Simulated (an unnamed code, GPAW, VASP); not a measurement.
**Code comparison for Sr (Fm-3m, 1 atom in the cell)**

Self-consistent single point.

```yaml
crystal:
  lattice:
    - [0.00000, 2.97586, 2.97586]
    - [2.97586, 0.00000, 2.97586]
    - [2.97586, 2.97586, 0.00000]
  atoms:
    - { symbol: Sr, position: [0.00000, 0.00000, 0.00000] }
```

All programs got the same cell, k-point mesh and kind of occupations (in the unnamed code's words: kpoints.mp_grid.grid = 8 8 8; scf.occupations.method = fermi_dirac; scf.occupations.width = 0.0073 Ry); potentials, basis and cutoffs are each program's usual ones.

```json
[
 {"code": "VASP", "model": "PBE, VASP's PBE PAW potentials (set 64)", "pressure (GPa)": "0.46", "cutoff": "300 eV"},
 {"code": "GPAW", "model": "PBE, GPAW PAW datasets PBE (gpaw-data 1.0.1)", "pressure (GPa)": "0.60", "cutoff": "600 eV"},
 {"code": "unnamed code", "model": "PBE, default PAW files", "pressure (GPa)": "0.54", "cutoff": "default"}
]
```

The spread over the programs that give each value: pressure within 0.15 GPa.

The starting cell has typed, rounded lattice constants, without a prior relaxation at this level. Its lattice was rescaled by a random factor within 2.5 % of one.

Task: Why do the programs differ, and what cannot be compared?

Result: Differences of this kind can come from the potentials, where these differ, and from what each basis and cutoff leave unconverged. The zero of total energies and Fermi levels follows the potentials and each program's conventions, so they are not compared here. The unnamed code's pressure is given at a fixed set of plane waves, as the other plane-wave codes print theirs. The unnamed code's smearing width was typed in Ry to four decimals, so it matches the others to a few per cent.

VASP's run is marked for a possible Pulay error in its stress at this cutoff; no cutoff test was made.

Left out of this page: Quantum ESPRESSO, ABINIT, CP2K, Elk, FLEUR and SIESTA (not drawn, or without a comparable value).

The unnamed code is a program for electronic structure.

Keys are those of the unnamed code.
